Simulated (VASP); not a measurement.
Computed with PBE GGA, VASP's PBE PAW potentials (set 64) (plane waves; VASP 6.6.1).

A VASP calculation is set up with these files.

**INCAR**
```
! general
SYSTEM  = NbN
PREC    = Accurate
ENCUT   = 520
LREAL   = F
LASPH   = T

! electronic loop
EDIFF   = 1E-6   ! SCF stop (eV)
NELM    = 100   ! most electronic steps
ALGO    = VeryFast
LMAXMIX = 4

! smearing
ISMEAR  = 1   ! Methfessel-Paxton
SIGMA   = 0.1   ! width (eV)

! functional
GGA     = PE   ! PBE

! ions
ISIF    = 2   ! forces and stress, cell fixed

! output
LWAVE   = F
LCHARG  = F
```

**POSCAR**
```
NbN
1
    0.0000000000     2.2389000000     2.2389000000
    2.2389000000     0.0000000000     2.2389000000
    2.2389000000     2.2389000000     0.0000000000
Nb N
1 1
Direct
  0.0000000000   0.0000000000   0.0000000000
  0.5000000000   0.5000000000   0.5000000000
```

### KPOINTS
```
Automatic mesh
0
Gamma
13 13 13
0 0 0
```

POTCAR, in this order: Nb_sv N (PBE.64 set). Program: vasp_std.

The resulting files:

**OSZICAR**
```
       N       E                     dE             d eps       ncg     rms          rms(c)
RMM:   1     0.207878060047E+03    0.20788E+03   -0.80943E+03  1092   0.125E+03
RMM:   2     0.282279789715E+02   -0.17965E+03   -0.21054E+03  1092   0.438E+02
RMM:   3     0.875845802703E+01   -0.19470E+02   -0.40815E+02  1092   0.356E+02
RMM:   4    -0.839792323041E+01   -0.17156E+02   -0.14988E+02  1092   0.187E+02
RMM:   5    -0.154970866186E+02   -0.70992E+01   -0.65312E+01  1092   0.122E+02
RMM:   6    -0.191512284577E+02   -0.36541E+01   -0.33447E+01  1092   0.802E+01
RMM:   7    -0.210272505599E+02   -0.18760E+01   -0.17617E+01  1092   0.594E+01
RMM:   8    -0.221124484079E+02   -0.10852E+01   -0.10122E+01  1092   0.416E+01
RMM:   9    -0.233649389879E+02   -0.12525E+01   -0.12167E+01  3840   0.332E+01
RMM:  10    -0.237421307467E+02   -0.37719E+00   -0.29407E+00  4202   0.891E+00
RMM:  11    -0.238421169692E+02   -0.99986E-01   -0.85217E-01  4208   0.527E+00
RMM:  12    -0.238909104200E+02   -0.48793E-01   -0.45891E-01  4309   0.367E+00    0.122E+01
RMM:  13    -0.204286509403E+02    0.34623E+01   -0.12456E+01  4051   0.254E+01    0.445E+00
RMM:  14    -0.203909892235E+02    0.37662E-01   -0.13901E+00  4059   0.101E+01    0.233E+00
RMM:  15    -0.204272721694E+02   -0.36283E-01   -0.68109E-01  3869   0.516E+00    0.481E-01
RMM:  16    -0.204533691798E+02   -0.26097E-01   -0.27401E-01  4020   0.349E+00    0.463E-01
RMM:  17    -0.204699119803E+02   -0.16543E-01   -0.16876E-01  4174   0.239E+00    0.206E-01
RMM:  18    -0.204811847225E+02   -0.11273E-01   -0.11166E-01  4241   0.180E+00    0.164E-01
RMM:  19    -0.204876065681E+02   -0.64218E-02   -0.67907E-02  4126   0.150E+00    0.705E-02
RMM:  20    -0.204928104100E+02   -0.52038E-02   -0.52598E-02  4149   0.113E+00    0.888E-02
RMM:  21    -0.204967540026E+02   -0.39436E-02   -0.38679E-02  4224   0.956E-01    0.202E-01
RMM:  22    -0.204993430801E+02   -0.25891E-02   -0.27360E-02  4159   0.768E-01    0.160E-01
RMM:  23    -0.205013161813E+02   -0.19731E-02   -0.21247E-02  4172   0.670E-01    0.900E-02
RMM:  24    -0.205028558377E+02   -0.15397E-02   -0.15714E-02  4214   0.534E-01    0.838E-02
RMM:  25    -0.205041236772E+02   -0.12678E-02   -0.12862E-02  4185   0.448E-01    0.867E-02
RMM:  26    -0.205050756899E+02   -0.95201E-03   -0.95476E-03  3965   0.377E-01    0.110E-01
RMM:  27    -0.205058308536E+02   -0.75516E-03   -0.80556E-03  4109   0.349E-01    0.542E-02
RMM:  28    -0.205063997043E+02   -0.56885E-03   -0.58547E-03  4117   0.295E-01    0.251E-02
RMM:  29    -0.205069016074E+02   -0.50190E-03   -0.50916E-03  4142   0.247E-01    0.568E-03
RMM:  30    -0.205072664045E+02   -0.36480E-03   -0.36942E-03  3950   0.199E-01    0.650E-03
RMM:  31    -0.205075854206E+02   -0.31902E-03   -0.32374E-03  3669   0.169E-01    0.107E-02
RMM:  32    -0.205078218125E+02   -0.23639E-03   -0.24047E-03  3571   0.147E-01    0.131E-02
RMM:  33    -0.205080309809E+02   -0.20917E-03   -0.21212E-03  3480   0.127E-01    0.119E-02
RMM:  34    -0.205081866429E+02   -0.15566E-03   -0.15846E-03  3386   0.112E-01    0.946E-03
RMM:  35    -0.205083252922E+02   -0.13865E-03   -0.14095E-03  3340   0.990E-02    0.581E-03
RMM:  36    -0.205084310695E+02   -0.10578E-03   -0.10778E-03  3231   0.890E-02    0.274E-03
RMM:  37    -0.205085251799E+02   -0.94110E-04   -0.96063E-04  3091   0.771E-02    0.251E-03
RMM:  38    -0.205085986207E+02   -0.73441E-04   -0.75188E-04  3040   0.677E-02    0.198E-03
RMM:  39    -0.205086646123E+02   -0.65992E-04   -0.67483E-04  2984   0.595E-02    0.144E-03
RMM:  40    -0.205087171220E+02   -0.52510E-04   -0.53851E-04  2932   0.533E-02    0.771E-04
RMM:  41    -0.205087643991E+02   -0.47277E-04   -0.48565E-04  2867   0.465E-02    0.993E-04
RMM:  42    -0.205088027222E+02   -0.38323E-04   -0.39508E-04  2824   0.415E-02    0.264E-04
RMM:  43    -0.205088375627E+02   -0.34840E-04   -0.35855E-04  2746   0.366E-02    0.532E-04
RMM:  44    -0.205088656363E+02   -0.28074E-04   -0.29034E-04  2629   0.327E-02    0.383E-04
RMM:  45    -0.205088913855E+02   -0.25749E-04   -0.26614E-04  2536   0.288E-02    0.709E-04
RMM:  46    -0.205089126291E+02   -0.21244E-04   -0.22043E-04  2435   0.259E-02    0.743E-04
RMM:  47    -0.205089317431E+02   -0.19114E-04   -0.19871E-04  2332   0.228E-02    0.109E-03
RMM:  48    -0.205089474567E+02   -0.15714E-04   -0.16383E-04  2178   0.206E-02    0.113E-03
RMM:  49    -0.205089636755E+02   -0.16219E-04   -0.16808E-04  2096   0.184E-02    0.112E-03
RMM:  50    -0.205089759289E+02   -0.12253E-04   -0.12844E-04  2013   0.167E-02    0.114E-03
RMM:  51    -0.205089875102E+02   -0.11581E-04   -0.12096E-04  1953   0.148E-02    0.126E-03
RMM:  52    -0.205089973369E+02   -0.98267E-05   -0.10304E-04  1875   0.135E-02    0.125E-03
RMM:  53    -0.205090064240E+02   -0.90871E-05   -0.95240E-05  1821   0.120E-02    0.137E-03
RMM:  54    -0.205090144150E+02   -0.79910E-05   -0.83862E-05  1751   0.111E-02    0.133E-03
RMM:  55    -0.205090215696E+02   -0.71546E-05   -0.75215E-05  1683   0.999E-03    0.142E-03
RMM:  56    -0.205090283128E+02   -0.67431E-05   -0.70763E-05  1601   0.918E-03    0.141E-03
RMM:  57    -0.205090340495E+02   -0.57368E-05   -0.60507E-05  1575   0.823E-03    0.144E-03
RMM:  58    -0.205090393302E+02   -0.52807E-05   -0.55531E-05  1519   0.765E-03    0.134E-03
RMM:  59    -0.205090439895E+02   -0.46593E-05   -0.49204E-05  1454   0.696E-03    0.141E-03
RMM:  60    -0.205090482569E+02   -0.42674E-05   -0.45049E-05  1399   0.653E-03    0.140E-03
RMM:  61    -0.205090520811E+02   -0.38242E-05   -0.40373E-05  1363   0.588E-03    0.142E-03
RMM:  62    -0.205090555645E+02   -0.34834E-05   -0.36773E-05  1331   0.556E-03    0.141E-03
RMM:  63    -0.205090587232E+02   -0.31587E-05   -0.33407E-05  1308   0.510E-03    0.141E-03
RMM:  64    -0.205090616344E+02   -0.29112E-05   -0.30751E-05  1275   0.482E-03    0.141E-03
RMM:  65    -0.205090642295E+02   -0.25951E-05   -0.27486E-05  1229   0.438E-03    0.143E-03
RMM:  66    -0.205090665532E+02   -0.23237E-05   -0.24627E-05  1201   0.414E-03    0.143E-03
RMM:  67    -0.205090686943E+02   -0.21411E-05   -0.22653E-05  1182   0.386E-03    0.148E-03
RMM:  68    -0.205090706302E+02   -0.19359E-05   -0.20224E-05  1228   0.376E-03    0.129E-03
RMM:  69    -0.205090723800E+02   -0.17498E-05   -0.18558E-05  1181   0.359E-03    0.129E-03
RMM:  70    -0.205090739372E+02   -0.15572E-05   -0.16512E-05  1083   0.329E-03    0.129E-03
RMM:  71    -0.205090753634E+02   -0.14262E-05   -0.15133E-05  1060   0.311E-03    0.129E-03
RMM:  72    -0.205090766522E+02   -0.12888E-05   -0.13632E-05  1042   0.301E-03    0.128E-03
RMM:  73    -0.205090778259E+02   -0.11737E-05   -0.12430E-05  1020   0.287E-03    0.130E-03
RMM:  74    -0.205090789070E+02   -0.10811E-05   -0.11415E-05  1081   0.287E-03    0.121E-03
RMM:  75    -0.205090798604E+02   -0.95335E-06   -0.10167E-05  1067   0.276E-03    0.119E-03
RMM:  76    -0.205090807400E+02   -0.87965E-06   -0.93369E-06  1068   0.270E-03
   1 F= -.20509081E+02 E0= -.20509322E+02  d E =0.723468E-03
```

### OUTCAR
```
------------------------ aborting loop because EDIFF is reached ----------------------------------------
  FORCE on cell =-STRESS in cart. coord.  units (eV):
  Direction    XX          YY          ZZ          XY          YZ          ZX
  --------------------------------------------------------------------------------------
  Total       -1.5889121     -1.5889121     -1.5889121      0.0000000     -0.0000000      0.0000000
  in kB     -113.4165312   -113.4165312   -113.4165312      0.0000000     -0.0000000      0.0000000
  external PRESSURE =    -113.4165312 kB  Pullay stress =       0.0000000 kB
  volume of cell :       22.45
      direct lattice vectors                 reciprocal lattice vectors
     0.000000000  2.238900000  2.238900000    -0.223323954  0.223323954  0.223323954
     2.238900000  0.000000000  2.238900000     0.223323954 -0.223323954  0.223323954
     2.238900000  2.238900000  0.000000000     0.223323954  0.223323954 -0.223323954
  FREE ENERGIE OF THE ION-ELECTRON SYSTEM (eV)
  ---------------------------------------------------
  free  energy   TOTEN  =       -20.5090807400 eV

  energy  without entropy=      -20.5098042077  energy(sigma->0) =      -20.50932190
```
(Selected blocks of OUTCAR.)

The compound is NbN in the rock salt structure, the cubic δ form, which competes with hexagonal ones. The cell was not relaxed at this level. The run is one of a series of settings (ALGO = VeryFast against the base run), some of them coarse on purpose.
